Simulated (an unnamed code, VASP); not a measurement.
# KRhBr3 in two plane-wave programs, part 2 of 2

Wanted: the spread between two codes on one cell, functional and k mesh. The cell is generated by rule, not measured, and may not be a known phase. The cell is taken from a series of runs on this material, whose earlier steps may have relaxed, scaled, displaced or heated it; both programs get it as it stands.

VASP 6.6.1 and the unnamed code.

So far: The starting structure; the unnamed code: relaxation of cell and atoms, LDA.

## Step 3: VASP: relaxation of cell and atoms, LDA

Level of this step: VASP Kohn-Sham DFT of a periodic cell, LDA, VASP PAW LDA potentials, recommended, no spin polarisation; plane waves and PAW (K_sv, Rh_pv, Br); invented cell (VASP).

The same cell, functional (in two slightly different forms), mesh and smearing now go to VASP, with its own data sets.

Lines of VASP's logs that name or quote its potential files are left out.

Contents of INCAR:

```
  PREC = Accurate
  ENCUT = 600
  EDIFF = 1E-7
  ISMEAR = -1
  SIGMA = 0.02
  LREAL = F
  LASPH = T
  NELM = 60
  ALGO = Normal
  ISIF = 3
  LWAVE = F
  LCHARG = F
  GGA = CA
  IBRION = 2
  NSW = 100
  EDIFFG = -0.01
```

Contents of POSCAR:

```
KRhBr3
1.0
    5.6628000000      0.0000000000      0.0000000000
    0.0000000000      5.6628000000      0.0000000000
    0.0000000000      0.0000000000      5.6628000000
K Rh Br
1 1 3
Direct
    0.0000000000      0.0000000000      0.0000000000
    0.5000000000      0.5000000000      0.5000000000
    0.5000000000      0.5000000000      0.0000000000
    0.5000000000      0.0000000000      0.5000000000
    0.0000000000      0.5000000000      0.5000000000
```

Contents of KPOINTS:

```
regular mesh
0
Gamma
  4 4 4
```

Potentials, in the order of the species: K_sv, Rh_pv and Br (LDA family, release 64).

The run is started by

```bash
mpirun -np 1 vasp_std > vasp.out
```

Numbers of over 12 decimals in the logs are rounded to 6 here.

The log of the run:

```text
[banner, memory and clock lines left out]
POSCAR found type information on POSCAR K RhBr
 POSCAR found :  3 types and       5 ions
 LDA part: xc-table for (Slater(with rela. corr.)+CA(PZ))
 , standard interpolation
 POSCAR, INCAR and KPOINTS ok, starting setup
 FFT: planning ... GRIDC
 FFT: planning ... GRID_SOFT
 FFT: planning ... GRID
 WAVECAR not read
 entering main loop
N       E                     dE             d eps       ncg     rms          rms(c)
DAV:   1     0.350718888141E+03    0.35072E+03   -0.23398E+04   620   0.162E+03
DAV:   2     0.724154609032E+01   -0.34348E+03   -0.33713E+03   704   0.354E+02
DAV:   3    -0.178661362099E+02   -0.25108E+02   -0.24883E+02   629   0.875E+01
DAV:   4    -0.187979962739E+02   -0.93186E+00   -0.92905E+00   793   0.164E+01
DAV:   5    -0.188193897283E+02   -0.21393E-01   -0.21380E-01   743   0.221E+00    0.673E+00
DAV:   6    -0.184280453614E+02    0.39134E+00   -0.46249E+00   564   0.122E+01    0.507E+00
DAV:   7    -0.182019683596E+02    0.22608E+00   -0.12745E+00   579   0.873E+00    0.249E+00
DAV:   8    -0.181674190420E+02    0.34549E-01   -0.11842E-01   585   0.208E+00    0.557E-01
DAV:   9    -0.181663323190E+02    0.10867E-02   -0.85458E-03   850   0.456E-01    0.276E-01
DAV:  10    -0.181652549462E+02    0.10774E-02   -0.25856E-03   585   0.306E-01    0.677E-02
DAV:  11    -0.181651609538E+02    0.93992E-04   -0.44723E-04   706   0.132E-01    0.358E-02
DAV:  12    -0.181651438489E+02    0.17105E-04   -0.10471E-04   692   0.424E-02    0.149E-02
DAV:  13    -0.181651431017E+02    0.74720E-06   -0.77303E-06   709   0.162E-02    0.987E-03
DAV:  14    -0.181651429197E+02    0.18192E-06   -0.12694E-06   602   0.598E-03    0.216E-03
DAV:  15    -0.181651429192E+02    0.49658E-09   -0.50261E-08   342   0.148E-03
   1 F= -.18165143E+02 E0= -.18157534E+02  d E =-.181651E+02
[...]
2 F= -.20079271E+02 E0= -.20074589E+02  d E =-.191413E+01
[...]
3 F= -.20256662E+02 E0= -.20252032E+02  d E =-.209152E+01
[...]
4 F= -.20257130E+02 E0= -.20252479E+02  d E =-.209199E+01
       N       E                     dE             d eps       ncg     rms          rms(c)
DAV:   1    -0.202634838908E+02   -0.63538E-02   -0.12107E-01   582   0.304E+00    0.528E-01
DAV:   2    -0.202584725752E+02    0.50113E-02   -0.35185E-02   576   0.166E+00    0.204E-01
DAV:   3    -0.202574094626E+02    0.10631E-02   -0.32945E-03   573   0.525E-01    0.993E-02
DAV:   4    -0.202572595727E+02    0.14989E-03   -0.11841E-03   682   0.172E-01    0.600E-02
DAV:   5    -0.202572542561E+02    0.53166E-05   -0.49521E-05   636   0.545E-02    0.377E-02
DAV:   6    -0.202572570256E+02   -0.27695E-05   -0.16768E-05   686   0.253E-02    0.607E-03
DAV:   7    -0.202572568532E+02    0.17241E-06   -0.29449E-06   691   0.141E-02    0.219E-03
DAV:   8    -0.202572568316E+02    0.21592E-07   -0.17884E-07   379   0.306E-03
   5 F= -.20257257E+02 E0= -.20252615E+02  d E =-.126846E-03
[... lines that VASP prints between these steps are left out, but for these:]
 ZBRENT: extrapolating
 ZBRENT: bracketing found
 ZBRENT: accuracy reached
 reached required accuracy - stopping structural energy minimisation
```

OUTCAR, selected parts (step 3):

```text
 ion  position               nearest neighbor table
   1  0.000  0.000  0.000-
   2  0.500  0.500  0.500-   3 2.83   4 2.83   5 2.83   3 2.83   4 2.83   5 2.83
   3  0.500  0.500  0.000-   2 2.83   2 2.83
   4  0.500  0.000  0.500-   2 2.83   2 2.83
   5  0.000  0.500  0.500-   2 2.83   2 2.83

----------------------------------------------------------------------------------------

  volume of cell :     181.5907

  direct lattice vectors                    reciprocal lattice vectors
     5.662800000  0.000000000  0.000000000     0.176591086  0.000000000  0.000000000
     0.000000000  5.662800000  0.000000000     0.000000000  0.176591086  0.000000000
     0.000000000  0.000000000  5.662800000     0.000000000  0.000000000  0.176591086

 Following reciprocal coordinates:
            Coordinates               Weight
  0.000000  0.000000  0.000000      1.000000
  0.250000  0.000000  0.000000      6.000000
  0.500000  0.000000  0.000000      3.000000
  0.250000  0.250000  0.000000     12.000000
  0.500000  0.250000  0.000000     12.000000
  0.500000  0.500000  0.000000      3.000000
  0.250000  0.250000  0.250000      8.000000
  0.500000  0.250000  0.250000     12.000000
  0.500000  0.500000  0.250000      6.000000
  0.500000  0.500000  0.500000      1.000000
   k-points           NKPTS =     10   k-points in BZ     NKDIM =     10   number of bands    NBANDS=     27
   number of dos      NEDOS =    301   number of ions     NIONS =      5
   total plane-waves  NPLWV = 110592
   dimension x,y,z NGX =    48 NGY =   48 NGZ =   48
   dimension x,y,z NGXF=    96 NGYF=   96 NGZF=   96
   ions per type =               1   1   3
   NGX,Y,Z   is equivalent  to a cutoff of  14.09, 14.09, 14.09 a.u.
   NGXF,Y,Z  is equivalent  to a cutoff of  28.18, 28.18, 28.18 a.u.
 SYSTEM =  unknown system
[...]
11      -2.9360      2.00000
     12      -1.5614      2.00000
     13      -1.5614      2.00000
     14      -0.8210      2.00000
     15      -0.8210      2.00000
     16      -0.5879      2.00000
     17       0.1985      2.00000
     18       0.8590      2.00000
     19       0.8590      2.00000
     20       0.9393      2.00000
     21       1.5383      2.00000
     22       2.4829      1.76560
     23       2.4829      1.76557
     24       3.1022      0.00000
     25       7.9868      0.00000
     26       8.2878      0.00000
     27       9.2486      0.00000

 k-point     4 :       0.2500    0.2500    0.0000
  band No.  band energies     occupation
      1     -42.8188      2.00000
      2     -42.8188      2.00000
      3     -42.8187      2.00000
      4     -26.4460      2.00000
      5     -12.7088      2.00000
      6     -12.0690      2.00000
      7     -12.0095      2.00000
      8     -10.1775      2.00000
      9     -10.1647      2.00000
     10     -10.1495      2.00000
     11      -2.6336      2.00000
     12      -2.1714      2.00000
     13      -1.6429      2.00000
     14      -1.2486      2.00000
     15      -0.4157      2.00000
     16      -0.0088      2.00000
     17       0.1106      2.00000
     18       0.1541      2.00000
     19       0.9431      2.00000
     20       1.9558      2.00000
     21       1.9679      2.00000
     22       1.9849      2.00000
     23       2.0916      2.00000
     24       3.8656      0.00000
     25       7.2959      0.00000
     26       8.2760      0.00000
     27       8.5205      0.00000

 k-point     5 :       0.5000    0.2500    0.0000
  band No.  band energies     occupation
      1     -42.8189      2.00000
      2     -42.8188      2.00000
      3     -42.8186      2.00000
      4     -26.4456      2.00000
      5     -12.5514      2.00000
      6     -12.1401      2.00000
      7     -12.0188      2.00000
      8     -10.1743      2.00000
      9     -10.1632      2.00000
     10     -10.1356      2.00000
     11      -3.0799      2.00000
     12      -2.2131      2.00000
     13      -1.7554      2.00000
     14      -1.4165      2.00000
     15      -0.8444      2.00000
     16      -0.1628      2.00000
     17      -0.1557      2.00000
     18       0.1718      2.00000
     19       1.0492      2.00000
     20       1.9666      2.00000
     21       2.0726      2.00000
     22       2.4116      1.99249
     23       2.4683      1.87929
     24       4.5541      0.00000
     25       8.6625      0.00000
     26       8.7794      0.00000
     27       9.4535      0.00000

 k-point     6 :       0.5000    0.5000    0.0000
  band No.  band energies     occupation
      1     -42.8189      2.00000
      2     -42.8189      2.00000
      3     -42.8186      2.00000
      4     -26.4452      2.00000
      5     -12.3223      2.00000
      6     -12.1483      2.00000
      7     -12.1483      2.00000
      8     -10.1712      2.00000
      9     -10.1488      2.00000
     10     -10.1488      2.00000
     11      -3.4123      2.00000
     12      -2.5272      2.00000
     13      -2.1728      2.00000
     14      -1.0415      2.00000
     15      -0.8677      2.00000
     16      -0.8677      2.00000
     17      -0.0528      2.00000
     18      -0.0528      2.00000
     19       1.6616      2.00000
     20       2.1484      2.00000
     21       2.4546      1.93748
     22       2.4546      1.93748
     23       2.4606      1.91620
     24       6.0497      0.00000
     25       8.9245      0.00000
     26       9.8421      0.00000
     27       9.8421      0.00000

------------------------ aborting loop because EDIFF is reached ----------------------------------------

  FORCE on cell =-STRESS in cart. coord.  units (eV):
  Direction    XX          YY          ZZ          XY          YZ          ZX
  --------------------------------------------------------------------------------------
  augment    81.30382    81.30382    81.30382    -0.00000    -0.00000    -0.00000
  -------------------------------------------------------------------------------------
  Total       -0.0391593     -0.0391593     -0.0391593     -0.0000000     -0.0000000      0.0000000
  in kB       -0.5009129     -0.5009129     -0.5009129     -0.0000000     -0.0000000      0.0000000
  external PRESSURE =      -0.5009129 kB  Pullay stress =       0.0000000 kB

 VOLUME and BASIS-vectors are now :
 -----------------------------------------------------------------------------
  energy-cutoff  :      600.00
  volume of cell :      125.25
      direct lattice vectors                 reciprocal lattice vectors
     5.003353782 -0.000000000  0.000000000     0.199865939  0.000000000  0.000000000
    -0.000000000  5.003353782  0.000000000     0.000000000  0.199865939  0.000000000
    -0.000000000 -0.000000000  5.003353782    -0.000000000 -0.000000000  0.199865939

 POSITION                                       TOTAL-FORCE (eV/Angst)
 -----------------------------------------------------------------------------------
      5.00335     -0.00000      0.00000        -0.000000     -0.000000      0.000000
      2.50168      2.50168      2.50168         0.000000      0.000000      0.000000
      2.50168      2.50168      5.00335         0.000000      0.000000      0.000000
      2.50168     -0.00000      2.50168         0.000000      0.000000      0.000000
     -0.00000      2.50168      2.50168        -0.000000      0.000000      0.000000
 -----------------------------------------------------------------------------------
    total drift:                                0.000000     -0.000000      0.000000

  FREE ENERGIE OF THE ION-ELECTRON SYSTEM (eV)
  ---------------------------------------------------
  free  energy   TOTEN  =       -20.2572568316 eV

  energy  without entropy=      -20.2479727855  energy(sigma->0) =      -20.25261481

 reached required accuracy - stopping structural energy minimisation

[... 4 further parts left out ...]
```

This run has no spin polarisation, so a moment on Rh, if there is one, isn't seen. Its electron count is odd, so without a moment it is a metal by construction.

## Step 4: Side by side

Known differences besides the potentials themselves: the two LDA forms differ slightly; the data sets hold 47 valence electrons in the unnamed code (on its default PAW (the set named soft_2) files) and 45 in VASP; the cutoff is 420 eV in the unnamed code and 600 eV in VASP; VASP's log shows a relativistic correction to its local exchange, the unnamed code's none; the unnamed code adds a Pulay correction to the stress that steers its cell, VASP none. Total energies have different zeros and are not compared.

Compared:

```tsv
quantity	unnamed code	VASP	difference
volume (Å³)	124.88	125.25	-0.30 %
edge a after relaxation, in the typed setting (Å)	4.998	5.003	-0.10 %
```

## Step 5: Summary of results

| Property | Result |
| --- | --- |
| difference in volume (relaxation of cell and atoms, LDA) | -0.30 % |

The difference in volume is -0.30 % (relaxation of cell and atoms, LDA), within the 1.2 % picked in this series as the mark of a large difference, as far as the stopping tolerances let one tell. The data sets hold unlike numbers of valence electrons (47 in the unnamed code and 45 in VASP), so part of the differences may come from the potentials. How closely two codes agree says nothing of how well the functional describes the real material.

[Lines on the potential files, build, host, timing and source positions are cut from VASP's logs without a mark.]

[Logs are printed without paths, hosts, clocks, repeated set-up lines and the standing remarks that a program may print on its own settings, such as how far it seeks lower states.]

[Hosts, paths, dates, database ids (printed as entryN), source tags and the programs' standing remarks are cut or masked in the printed files.]

[VASP runs that did not converge can be left out without a line of their own.]
